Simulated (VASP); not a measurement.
Here is the system:

```
CELL_PARAMETERS angstrom
      3.76812     0.00000     0.00000
     -1.88406     3.26329     0.00000
      0.00000     0.00000     4.87951
ATOMIC_POSITIONS crystal
  Pt 0.00000 0.00000 0.00000
  Se 0.33333 0.66667 0.25703
  Se 0.66667 0.33333 0.74297
```

Level of theory: r2SCAN meta-GGA, VASP's PBE PAW potentials (set 64) (plane waves; VASP). Run with 480 eV cut-off, 9×9×6 Γ-centred mesh, first-order Methfessel-Paxton smearing of 0.10 eV, potentials Pt Se.

Energy and stress use the plane-wave basis of the starting cell.

Question: The ions, cell shape and volume are relaxed. Give the cell that the relaxation ends in.

Answer: 
```
CELL_PARAMETERS angstrom
      3.72093     0.00000     0.00000
     -1.86047     3.22242     0.00000
      0.00000     0.00000     5.75108
ATOMIC_POSITIONS crystal
  Pt 0.00000 0.00000 0.00000
  Se 0.33333 0.66667 0.22762
  Se 0.66667 0.33333 0.77238
```
Space group P-3m1 (164), at a tolerance of 0.03 Å.

Question: How do energy and volume change from the first to the last step?

Answer: The energy (σ→0) changes by -27.7 meV/atom and the volume by +14.9 %, in 13 ionic steps.

```tsv
step	E(σ→0) (eV)	max force (eV/Å)	pressure (GPa)	volume (Å³)
1	-81.4107	0.179	3.07	60.00
2	-81.4036	0.523	-3.83	63.39
3	-81.4267	0.153	-0.27	61.50
4	-81.4376	0.183	-0.13	61.81
5	-81.4551	0.286	0.40	62.65
6	-81.4560	0.316	0.57	62.88
7	-81.4662	0.287	0.15	63.75
8	-81.4808	0.238	-0.53	65.56
9	-81.4896	0.113	-1.33	69.21
10	-81.4925	0.126	0.39	69.23
11	-81.4930	0.058	-0.10	69.23
12	-81.4935	0.042	-0.06	69.15
13	-81.4939	0.004	0.04	68.96
```

The compound is PtSe2 in the 1T layered structure. This run relaxes it. Symmetry was kept, so distortions that lower it aren't found.
